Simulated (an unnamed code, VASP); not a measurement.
## AsP: VASP beside the unnamed code

Aim: how closely do two programs agree when they are given the same cell, functional and k mesh? The cell is taken from a series of runs on this material, whose earlier steps may have relaxed, scaled, displaced or heated it; both programs get it as it stands.

Method: plane waves, with VASP 6.6.1 beside it; HSE06, in the unnamed code.

### Step 1. The structure

The cell holds 4 atoms: 2 P and 2 As. Its edges and angles: a = 3.534 Å, b = 3.534 Å, c = 32.200 Å, α = 90.0°, β = 90.0°, γ = 120.0°. Vacuum lies along c.

### Step 2. VASP: G0W0 gap, HSE06

Quasiparticle shifts depend on high empty states and on the cores, so they are the hardest test of two PAW sets.

Lines of VASP's logs that name or quote its potential files are left out.

The run reads the wave functions of an earlier VASP run, which isn't shown here.

Contents of INCAR:

```
SYSTEM = AsP
PREC = Accurate
ENCUT = 300
ISMEAR = 0
SIGMA = 0.01
LREAL = .FALSE.
LHFCALC = .TRUE.
AEXX = 0.25
GGA = PE
HFSCREEN = 0.2
LASPH = .TRUE.
NBANDS = 306
PRECFOCK = Fast
ALGO = EVGW0
NELMGW = 1
ENCUTGW = 52
NOMEGA = 64
NBANDSGW = 18
LWAVE = .FALSE.
LCHARG = .FALSE.
```

Contents of POSCAR:

```
AsP
1.0
    3.5342041892      0.0000000000      0.0000000000
   -1.7671020946      3.0607106100      0.0000000000
    0.0000000000      0.0000000000     32.2000000000
P As
2 2
Direct
    0.3333333333      0.6666666667      0.4690681732
    0.6666666667      0.3333333333      0.5701982265
    0.6666666667      0.3333333333      0.4298017735
    0.0000000000      0.0000000000      0.5311082879
```

Contents of KPOINTS:

```
Automatic mesh
0
Gamma
3 3 1
0 0 0
```

The projector-augmented-wave data sets are P_GW and As_GW (PBE family, release 64).

Command:

```bash
$ export OMP_NUM_THREADS=4
$ mpirun -np 1 vasp_std
```

Numbers of over 12 decimals in the logs are rounded to 6 here.

The program printed:

```text
[banner, memory and clock lines left out]
running    1 mpi-ranks, on    1 nodes
 distrk:  each k-point on    1 cores,    1 groups
 distr:  one band on    1 cores,    1 groups
 Offloading initialized ...    1 GPUs detected
 POSCAR found type information on POSCAR P As
 POSCAR found :  2 types and       4 ions
|                                                                             |
|           W    W    AA    RRRRR   N    N  II  N    N   GGGG   !!!           |
|           W    W   A  A   R    R  NN   N  II  NN   N  G    G  !!!           |
|           W    W  A    A  R    R  N N  N  II  N N  N  G       !!!           |
|           W WW W  AAAAAA  RRRRR   N  N N  II  N  N N  G  GGG   !            |
|           WW  WW  A    A  R   R   N   NN  II  N   NN  G    G                |
|           W    W  A    A  R    R  N    N  II  N    N   GGGG   !!!           |
|                                                                             |
|     The default for ENCUTGWSOFT is different in this version of VASP.       |
|     please manually set ENCUTGWSOFT =52 in the INCAR file.                  |
|                                                                             |

 LDA part: xc-table for (Slater+PW92), standard interpolation
 found WAVECAR, reading the header
 POSCAR, INCAR and KPOINTS ok, starting setup
 FFT: planning ... GRIDC
 FFT: planning ... GRID_SOFT
 FFT: planning ... GRID
 reading WAVECAR
 the WAVECAR file was read successfully
 initial charge from wavefunction

 The Fermi energy was updated, please check that it is located mid-gap
 values below the HOMO (VB) or above the LUMO (CB) will cause erroneous energies
 E-fermi :  -1.8624

 calculate exact exchange contribution
 the WAVEDER file was read successfully
energies w=
    0.000    0.000    0.236    0.000    0.472    0.000    0.707    0.000
    0.940    0.000    1.171    0.000    1.400    0.000    1.626    0.000
    1.849    0.000    2.070    0.000    2.287    0.000    2.501    0.000
    2.712    0.000    2.920    0.000    3.126    0.000    3.329    0.000
    3.530    0.000    3.730    0.000    3.928    0.000    4.124    0.000
    4.321    0.000    4.517    0.000    4.713    0.000    4.910    0.000
    5.108    0.000    5.307    0.000    5.509    0.000    5.714    0.000
    5.923    0.000    6.135    0.000    6.353    0.000    6.576    0.000
    6.807    0.000    7.045    0.000    7.291    0.000    7.549    0.000
    7.817    0.000    8.099    0.000    8.397    0.000    8.711    0.000
    9.045    0.000    9.403    0.000    9.786    0.000   10.200    0.000
   10.649    0.000   11.140    0.000   11.679    0.000   12.276    0.000
   12.940    0.000   13.688    0.000   14.535    0.000   15.505    0.000
   16.629    0.000   17.946    0.000   19.514    0.000   21.410    0.000
   23.751    0.000   26.713    0.000   30.578    0.000   35.827    0.000
   43.354    0.000   55.030    0.000   75.537    0.000  120.841    0.000
 responsefunction array rank=     318
 LDA part: xc-table for (Slater+PW92), standard interpolation

 allocating  64 responsefunctions rank=   318
 shmem allocating  64 responsefunctions rank=   318
 response function shared by NCSHMEM nodes    1
 Doing            64  frequencies on each core in blocks of            64
NQ=   1    0.0000    0.0000    0.0000,
|.........|.........|.........|.........|.........|.........|.........|.........
 performed         86000 updates of chi_q(r,r)
 total number of BLAS operations         57.68 Gflops
NQ=   2    0.3333    0.0000    0.0000,
|.........|.........|.........|.........|.........|.........|.........|.........
 performed        238000 updates of chi_q(r,r)
 total number of BLAS operations        164.52 Gflops
NQ=   3    0.3333    0.3333    0.0000,
|.........|.........|.........|.........|.........|.........|.........|.........
 performed        346000 updates of chi_q(r,r)
 total number of BLAS operations        252.18 Gflops
 resolving degeneracies of screened two electron integrals

 calculate QP shifts <psi_nk| G(iteration)W_0 |psi_nk>: iteration 1
 entering main loop
```

Parts of OUTCAR (step 2):

```text
ion  position               nearest neighbor table
   1  0.333  0.667  0.469-   3 2.40   3 2.40   3 2.40
   2  0.667  0.333  0.570-   4 2.40   4 2.40   4 2.40
   3  0.667  0.333  0.430-   1 2.40   1 2.40   1 2.40
   4  0.000  0.000  0.531-   2 2.40   2 2.40   2 2.40

  LATTYP: Found a hexagonal cell.
 ALAT       =     3.5342041892
 C/A-ratio  =     9.1109619807

 Subroutine GETGRP returns: Found  6 space group operations
 (whereof  6 operations were pure point group operations)

The static configuration has the point symmetry C_3v.

 Found      3 irreducible k-points:

   k-points           NKPTS =      3   k-points in BZ     NKDIM =      9   number of bands    NBANDS=    306

   dimension x,y,z NGX =    20 NGY =   20 NGZ =  192
   dimension x,y,z NGXF=    40 NGYF=   40 NGZF=  384

   ENCUT  =  300.0 eV  22.05 Ry    4.70 a.u.   4.99  4.99 45.48*2*pi/ulx,y,z

   NELECT =      20.0000    total number of electrons

  energy-cutoff  :      300.00
  volume of cell :      348.31
      direct lattice vectors                 reciprocal lattice vectors
     3.534204189  0.000000000  0.000000000     0.282949130  0.163360756 -0.000000000
    -1.767102095  3.060710610  0.000000000     0.000000000  0.326721513  0.000000000
     0.000000000  0.000000000 32.200000000     0.000000000 -0.000000000  0.031055901

 k-points in reciprocal lattice and weights: Automatic mesh
   0.00000000  0.00000000  0.00000000       0.111
   0.33333333  0.00000000  0.00000000       0.667
   0.33333333  0.33333333  0.00000000       0.222

 E-fermi :  -1.8624

 QP shifts <psi_nk| G(iteration)W_0 |psi_nk>: iteration 1
 for sc-GW calculations column KS-energies equals QP-energies in previous step
 and V_xc(KS)=  KS-energies - (<T + V_ion + V_H > + <T+V_H+V_ion>^1  + <V_x>^1)
 k-point   1 :       0.0000    0.0000    0.0000
  band No.  KS-energies  QP-energies   sigma(KS)   V_xc(KS)     V^pw_x(r,r')   Z            occupation Imag(sigma)
    ...
      7      -4.7266      -4.4778     -12.4224     -12.7210     -14.4339       0.8333       2.0000       0.0361
      8      -4.4265      -4.2110     -12.3823     -12.6412     -14.2730       0.8325       2.0000       0.0348
      9      -4.4265      -4.2110     -12.3823     -12.6412     -14.2730       0.8325       2.0000       0.0348
     10      -2.1461      -2.0376     -10.8483     -10.9756     -11.1569       0.8520       2.0000      -0.0121
     11      -1.1996      -0.5994     -10.1868     -10.9078      -6.9645       0.8324       0.0000      -0.0201
     12      -0.6201      -0.0484     -10.2291     -10.9166      -6.9923       0.8316       0.0000      -0.0264
     13      -0.6201      -0.0484     -10.2291     -10.9166      -6.9923       0.8316       0.0000      -0.0264
     14       0.7459       1.2519     -10.2034     -10.8141      -6.6144       0.8285       0.0000      -0.0573
    ...

 k-point   2 :       0.3333    0.0000    0.0000
  band No.  KS-energies  QP-energies   sigma(KS)   V_xc(KS)     V^pw_x(r,r')   Z            occupation Imag(sigma)
    ...
      7      -6.6221      -6.4331     -11.2707     -11.4997     -13.5453       0.8248       2.0000       0.0957
      8      -5.7115      -5.5307     -11.5353     -11.7556     -13.3826       0.8211       2.0000       0.0395
      9      -5.7028      -5.4929     -12.2108     -12.4644     -14.2824       0.8279       2.0000       0.0402
     10      -3.9345      -3.8357     -11.2640     -11.3818     -12.5959       0.8386       2.0000       0.0164
     11      -1.5787      -1.1528      -9.4994     -10.0045      -6.3310       0.8432       0.0000      -0.0200
     12       0.1504       0.4745      -9.3226      -9.7119      -5.6340       0.8323       0.0000      -0.0446
     13       0.4259       0.9570     -10.1572     -10.7966      -6.7467       0.8306       0.0000      -0.0329
     14       0.5012       0.8952      -9.7177     -10.1877      -6.2439       0.8383       0.0000      -0.0407
    ...

 k-point   3 :       0.3333    0.3333    0.0000
  band No.  KS-energies  QP-energies   sigma(KS)   V_xc(KS)     V^pw_x(r,r')   Z            occupation Imag(sigma)
    ...
      7      -6.9672      -6.7580     -11.3285     -11.5911     -13.8679       0.7965       2.0000       0.1181
      8      -6.1988      -6.0376     -11.5881     -11.7831     -13.4481       0.8266       2.0000       0.0391
      9      -6.0796      -5.9235     -11.3354     -11.5229     -13.0525       0.8331       2.0000       0.0336
     10      -5.1698      -5.0033     -11.6542     -11.8580     -13.6966       0.8165       2.0000       0.0383
     11      -0.2915       0.0859      -9.3079      -9.7576      -5.9840       0.8391       0.0000      -0.0283
     12      -0.1109       0.2369      -9.1950      -9.6091      -5.8096       0.8401       0.0000      -0.0283
     13       0.6546       1.0858      -9.8948     -10.4083      -6.6849       0.8395       0.0000      -0.0326
     14       2.7578       2.9819      -9.0351      -9.2980      -4.9437       0.8521       0.0000      -0.1418
    ...
```

The k-mesh is coarse for exact exchange; levels may shift by about 0.1 eV on a finer one.

(Continued in part 2 of 2.)

[Lines on the potential files, build, host, timing and source positions are cut from VASP's logs without a mark.]

[Logs are printed without paths, hosts, clocks, repeated set-up lines and the standing remarks that a program may print on its own settings, such as how far it seeks lower states.]

[Hosts, paths, dates, database ids (printed as entryN), source tags and the programs' standing remarks are cut or masked in the printed files.]

[VASP runs that did not converge can be left out without a line of their own.]
